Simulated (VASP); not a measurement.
VASP runs on GdN (rock salt) share one base input (PBE GGA, plane waves, VASP's PBE PAW potentials (set 64)) and change the settings named in each case.

**POSCAR**
```
GdN
3.5386620
  0.0000000000   0.6894198994   0.7243619198
  0.7180233659   0.0000000000   0.7243619198
  0.7180233659   0.6894198994   0.0000000000
Gd N
1 1
Cart
  0.0000000000   0.0000000000   0.0000000000
  0.7253586926   0.6894198994   0.7243619198
```

**KPOINTS**
```
kpoints
0
G
8 8 8
```

**INCAR**
```
! general
SYSTEM  = GdN
PREC    = Accurate
ENCUT   = 520
LREAL   = .False.
LASPH   = .True.

! electronic loop
EDIFF   = 1E-6
NELM    = 100
ALGO    = Normal
LMAXMIX = 6

! smearing
ISMEAR  = 0
SIGMA   = 0.05

! functional
GGA     = PE

! ions
ISIF    = 2

! output
LWAVE   = .False.
LCHARG  = .False.
```

POTCAR, in this order: Gd_3 N (PBE.64 set). Program: vasp_std.

| change | pressure (GPa) | electronic steps |
|---|---|---|
| base run | -3.46 | 12 |
| NBANDS = 8 | -3.41 | 12 |
| NBANDS = 9 | -3.44 | 12 |
| NBANDS = 15 | -3.43 | 13 |
| NBANDS = 22 | -3.43 | 13 |
The total energies of all five runs agree to about 1E-6 eV. The small differences in pressure are scatter left by the electronic convergence, not a physical effect of the number of bands.

The 4f electrons are frozen in the core of the lanthanide potential, so 4f levels, which can set the real gap, and their magnetism are missing.

The compound is GdN in a distorted rock salt structure: the cell is strained away from cubic and the atoms are displaced from their ideal sites. The cell was not relaxed at this level, so the pressure is that of this strained cell.
